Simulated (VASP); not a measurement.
VASP runs on MnAs (NiAs type) share one base input (PBE GGA, plane waves, VASP's PBE PAW potentials (set 64)) and change the settings named in each case.

File POSCAR:
```
MnAs
1
    1.8104810000    -3.2532210000     0.0000000000
    1.8104810000     3.2532210000     0.0000000000
    0.0000000000     0.0000000000     5.6994760000
Mn As
2 2
Direct
  0.0000000000   0.0000000000   0.5000000000
  0.0000000000   0.0000000000   0.0000000000
  0.3333330000   0.6666670000   0.2500000000
  0.6925820000   0.3592480000   0.7500000000
```

**KPOINTS**
```
Regular mesh
0
Gamma
 9 9 5
```

### INCAR
```
SYSTEM = MnAs
PREC = Accurate
ENCUT = 400
EDIFF = 1E-6
NELM = 100
ALGO = Normal
LREAL = .FALSE.
LASPH = .TRUE.
ISMEAR = 1
SIGMA = 0.1
GGA = PE
LMAXMIX = 4
ISPIN = 2
MAGMOM = 3.6 3.6 0.0 0.0
LORBIT = 10
LWAVE = .FALSE.
LCHARG = .FALSE.
ISIF = 2
```

POTCAR, in this order: Mn_pv As (PBE.64 set). Program: vasp_std.

```
change                             E(σ→0) (eV/atom)  pressure (GPa)  largest force (eV/Å)  moment (μB)  −TS (eV)
---------------------------------  ----------------  --------------  --------------------  -----------  --------
base run                                    -7.0460           -3.41                 0.696         6.11    0.0004
ISPIN = 1, the spin start removed           -6.6634          -19.08                 0.474            -    0.0004
MAGMOM = 0 0 0 0                            -6.6634          -19.06                 0.474         0.00    0.0004
MAGMOM = 0.72 0.72 0.0 0.0                  -7.0460           -3.42                 0.696         6.11    0.0004
MAGMOM = 5.6 5.6 0.0 0.0                    -7.0460           -3.44                 0.696         6.11    0.0004
MAGMOM = 3.6 -3.6 0.0 0.0                   -7.0188           -5.16                 0.565         0.00    0.0005
NUPDOWN = 5                                     ___             ___                   ___         5.00       ___
NUPDOWN = 7                                     ___             ___                   ___         7.00       ___
```

### Question
Some entries are withheld; supply them.

### Answer

- NUPDOWN = 5, E(σ→0) (eV/atom): -7.0055
- NUPDOWN = 5, pressure (GPa): -9.10
- NUPDOWN = 5, largest force (eV/Å): 0.635
- NUPDOWN = 5, −TS (eV): 0.0002
- NUPDOWN = 7, E(σ→0) (eV/atom): -7.0210
- NUPDOWN = 7, pressure (GPa): 1.40
- NUPDOWN = 7, largest force (eV/Å): 0.742
- NUPDOWN = 7, −TS (eV): 0.0003

Left out are runs that ran out of time, are held back, or changed the cell or the kind of run, fixed moments of cells without a moment, rows past the twelfth, gaps on odd meshes, pressures of charged cells and columns that move by less than the noise.

The compound is MnAs in the NiAs type structure. The cell was not relaxed at this level, it is distorted from the ideal structure.
